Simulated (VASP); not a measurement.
Method: PBE GGA, VASP's PBE PAW potentials (set 64) (plane waves; VASP).

VASP input:

File KPOINTS:
```
Automatic mesh
0
Gamma
 9 9 5
```

### POSCAR
```
MnAs
1
    1.8600000000    -3.2216140000     0.0000000000
    1.8600000000     3.2216140000     0.0000000000
    0.0000000000     0.0000000000     5.7000000000
Mn As
2 2
Direct
  0.0000000000   0.0000000000   0.5000000000
  0.0000000000   0.0000000000   0.0000000000
  0.3333330000   0.6666670000   0.2500000000
  0.6666670000   0.3333330000   0.7500000000
```

### INCAR
```
# general
SYSTEM   =  MnAs
PREC     =  Accurate
ENCUT    =  400
LREAL    =  .FALSE.
LASPH    =  .TRUE.

# electronic loop
EDIFF    =  1E-6
NELM     =  100
ALGO     =  Normal
LMAXMIX  =  4

# smearing
ISMEAR   =  1
SIGMA    =  0.1

# functional
GGA      =  PE

# spin
ISPIN    =  2
MAGMOM   =  3.6 3.6 0.0 0.0

# ions
ISIF     =  2

# output
LWAVE    =  .FALSE.
LCHARG   =  .FALSE.
LORBIT   =  10
```

POTCAR, in this order: Mn_pv As (PBE.64 set). Program: vasp_std.

The moments were started parallel, and other spin orders were not tried in this run.

**Question.** What does the run give for the energy per atom (σ→0), cell moment, pressure, band gap (on the k-mesh)?

**Answer.** 
```yaml
energy per atom (σ→0): -7.052 eV/atom
cell_moment: 6.27 μB
band gap (on the k-mesh): none (metal, semimetal or under 0.01 eV)
pressure: -4.58 GPa
```

**OSZICAR**
```
...
DAV:   9    -0.282016811833E+02    0.84807E-02   -0.18428E-01  4038   0.359E+00    0.142E+00
DAV:  10    -0.282047451511E+02   -0.30640E-02   -0.25035E-02  3924   0.101E+00    0.784E-01
DAV:  11    -0.282076230359E+02   -0.28779E-02   -0.86262E-03  4170   0.796E-01    0.215E-01
DAV:  12    -0.282078926890E+02   -0.26965E-03   -0.10954E-03  4446   0.247E-01    0.513E-02
DAV:  13    -0.282078942498E+02   -0.15609E-05   -0.91724E-05  4062   0.623E-02    0.292E-02
DAV:  14    -0.282079008830E+02   -0.66332E-05   -0.24580E-05  4070   0.380E-02    0.736E-03
DAV:  15    -0.282079003526E+02    0.53043E-06   -0.18161E-06  2992   0.985E-03
   1 F= -.28207900E+02 E0= -.28208101E+02  d E =0.600783E-03  mag=     6.2680
```

The compound is MnAs in the NiAs type structure. The cell was not relaxed at this level.
